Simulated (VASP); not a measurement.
Calculation: r2SCAN meta-GGA, VASP's PBE PAW potentials (set 64) (plane waves; VASP).

VASP ran on this input.

**KPOINTS**
```
Automatic mesh
0
Gamma
8 8 6
0 0 0
```

**POSCAR**
```
SiNi2
1
    3.8726100000     0.0000000000     0.0000000000
   -1.9363050000     3.3537790000     0.0000000000
    0.0000000000     0.0000000000     4.9162100000
Si Ni
2 4
Direct
  0.6666670000   0.3333330000   0.2500000000
  0.3333330000   0.6666670000   0.7500000000
  0.3333330000   0.6666670000   0.2500000000
  0.6666670000   0.3333330000   0.7500000000
  0.0000000000   0.0000000000   0.5000000000
  0.0000000000   0.0000000000   0.0000000000
```

### INCAR
```
SYSTEM  =  SiNi2
PREC  =  Accurate; ENCUT  =  400; LREAL  =  F
LASPH  =  T
EDIFF  =  1E-6; NELM  =  100; ALGO  =  Normal
LMAXMIX  =  4; LMIXTAU  =  T
ISMEAR  =  1; SIGMA  =  0.1
METAGGA  =  R2SCAN
IBRION  =  2; NSW  =  60; ISIF  =  3
EDIFFG  =  -0.02
LWAVE  =  F; LCHARG  =  F
```

POTCAR, in this order: Si Ni (PBE.64 set). Program: vasp_std.

Output of the run:

**OUTCAR**
```
 ion  position               nearest neighbor table
   1  0.667  0.333  0.250-   3 2.24   3 2.24   3 2.24   4 2.46   4 2.46   5 2.55   6 2.55   5 2.55
                             6 2.55   5 2.55   6 2.55
   2  0.333  0.667  0.750-   4 2.24   4 2.24   4 2.24   3 2.46   3 2.46   5 2.55   6 2.55   6 2.55
                             5 2.55   6 2.55   5 2.55
   3  0.333  0.667  0.250-   1 2.24   1 2.24   1 2.24   2 2.46   2 2.46   5 2.55   6 2.55   6 2.55
                             5 2.55   6 2.55   5 2.55
   4  0.667  0.333  0.750-   2 2.24   2 2.24   2 2.24   1 2.46   1 2.46   5 2.55   6 2.55   5 2.55
                             6 2.55   5 2.55   6 2.55
   5  0.000  0.000  0.500-   6 2.46   6 2.46   3 2.55   4 2.55   1 2.55   2 2.55   1 2.55   4 2.55
                             2 2.55   3 2.55   1 2.55   4 2.55   2 2.55   3 2.55
   6  0.000  0.000  0.000-   5 2.46   5 2.46   3 2.55   4 2.55   1 2.55   2 2.55   1 2.55   4 2.55
                             2 2.55   3 2.55   1 2.55   4 2.55   2 2.55   3 2.55
  LATTYP: Found a hexagonal cell.
 ALAT       =     3.8726100000
 C/A-ratio  =     1.2694823388
 Subroutine PRICEL returns:
 Original cell was already a primitive cell.
 Subroutine GETGRP returns: Found 24 space group operations
The static configuration has the point symmetry D_3d.
 The point group associated with its full space group is D_6h.
The dynamic configuration has the point symmetry D_3d.
 Subroutine INISYM returns: Found 24 space group operations
 Subroutine IBZKPT returns following result:
 Found     40 irreducible k-points:
...
```

File OSZICAR:
```
       N       E                     dE             d eps       ncg     rms          rms(c)
DAV:   1     0.260759889167E+03    0.26076E+03   -0.18664E+04  2248   0.189E+03
DAV:   2    -0.553749324776E+02   -0.31613E+03   -0.30665E+03  2240   0.395E+02
DAV:   3    -0.778528426674E+02   -0.22478E+02   -0.21246E+02  2392   0.134E+02
DAV:   4    -0.786822733774E+02   -0.82943E+00   -0.81852E+00  2624   0.236E+01
DAV:   5    -0.787167218845E+02   -0.34449E-01   -0.34427E-01  2708   0.449E+00    0.244E+01
DAV:   6    -0.748136827777E+02    0.39030E+01   -0.11468E+02  2608   0.156E+02    0.245E+01
DAV:   7    -0.682636899819E+02    0.65500E+01   -0.28596E+01  2600   0.122E+02    0.103E+01
DAV:   8    -0.687215131964E+02   -0.45782E+00   -0.11544E+01  2756   0.831E+01    0.902E+00
DAV:   9    -0.683033788084E+02    0.41813E+00   -0.32418E+00  3020   0.497E+01    0.338E+00
DAV:  10    -0.682374326237E+02    0.65946E-01   -0.60703E-01  2668   0.124E+01    0.112E+00
DAV:  11    -0.682304119975E+02    0.70206E-02   -0.10863E-01  2936   0.427E+00    0.405E-01
DAV:  12    -0.682303351224E+02    0.76875E-04   -0.64705E-03  2952   0.129E+00    0.222E-01
DAV:  13    -0.682304962084E+02   -0.16109E-03   -0.46438E-03  2816   0.809E-01    0.838E-02
DAV:  14    -0.682312187134E+02   -0.72250E-03   -0.70420E-04  2764   0.277E-01    0.376E-02
DAV:  15    -0.682311113647E+02    0.10735E-03   -0.96451E-05  2932   0.162E-01    0.263E-02
DAV:  16    -0.682312181164E+02   -0.10675E-03   -0.35279E-05  2484   0.764E-02    0.132E-02
DAV:  17    -0.682311860523E+02    0.32064E-04   -0.40692E-06  2040   0.246E-02    0.848E-03
DAV:  18    -0.682312053110E+02   -0.19259E-04   -0.39074E-06  1832   0.282E-02    0.360E-03
DAV:  19    -0.682311965786E+02    0.87324E-05   -0.81655E-07  1232   0.108E-02    0.140E-03
DAV:  20    -0.682312002089E+02   -0.36303E-05   -0.12689E-07  1204   0.434E-03    0.960E-04
DAV:  21    -0.682311968704E+02    0.33384E-05   -0.80391E-08  1212   0.394E-03    0.696E-04
DAV:  22    -0.682311986735E+02   -0.18031E-05   -0.29030E-08  1208   0.232E-03    0.157E-04
DAV:  23    -0.682311993067E+02   -0.63315E-06   -0.72647E-09  1212   0.804E-04
   1 F= -.68231199E+02 E0= -.68231041E+02  d E =-.682312E+02
```

**OUTCAR**
```
------------------------ aborting loop because EDIFF is reached ----------------------------------------
  FORCE on cell =-STRESS in cart. coord.  units (eV):
  Direction    XX          YY          ZZ          XY          YZ          ZX
  --------------------------------------------------------------------------------------
  Total       -0.1091287     -0.1091287      0.0748174      0.0000000      0.0000000     -0.0000000
  in kB       -2.7382998     -2.7383004      1.8773474      0.0000000      0.0000000     -0.0000000
  external PRESSURE =      -1.1997509 kB  Pullay stress =       0.0000000 kB
  volume of cell :       63.85
      direct lattice vectors                 reciprocal lattice vectors
     3.872610000  0.000000000  0.000000000     0.258223782  0.149085554  0.000000000
    -1.936305000  3.353779000  0.000000000     0.000000000  0.298171108  0.000000000
     0.000000000  0.000000000  4.916210000     0.000000000  0.000000000  0.203408723
 POSITION                                       TOTAL-FORCE (eV/Angst)
 -----------------------------------------------------------------------------------
      1.93631      1.11793      1.22905        -0.000000      0.000000      0.000000
     -0.00000      2.23585      3.68716         0.000000     -0.000000      0.000000
     -0.00000      2.23585      1.22905        -0.000000     -0.000000      0.000000
      1.93631      1.11793      3.68716         0.000000      0.000000      0.000000
      0.00000      0.00000      2.45811        -0.000000      0.000000      0.000000
      0.00000      0.00000      0.00000        -0.000000      0.000000      0.000000
 -----------------------------------------------------------------------------------
    total drift:                               -0.000039      0.000022      0.000046
  FREE ENERGIE OF THE ION-ELECTRON SYSTEM (eV)
  ---------------------------------------------------
  free  energy   TOTEN  =       -68.2311993067 eV

  energy  without entropy=      -68.2307250371  energy(sigma->0) =      -68.23104122

 reached required accuracy - stopping structural energy minimisation
```
(Selected blocks of OUTCAR.)

The structure comes from a computed database's SiNi2 entry (P6_3/mmc); how it stands against other phases isn't given here. The run was set to relax the cell and the ions (ISIF = 3), but it met its stopping criterion at the first step, so the cell stayed as it was given, with the small stress printed above. The run is not spin-polarised, so no magnetic state was tried.
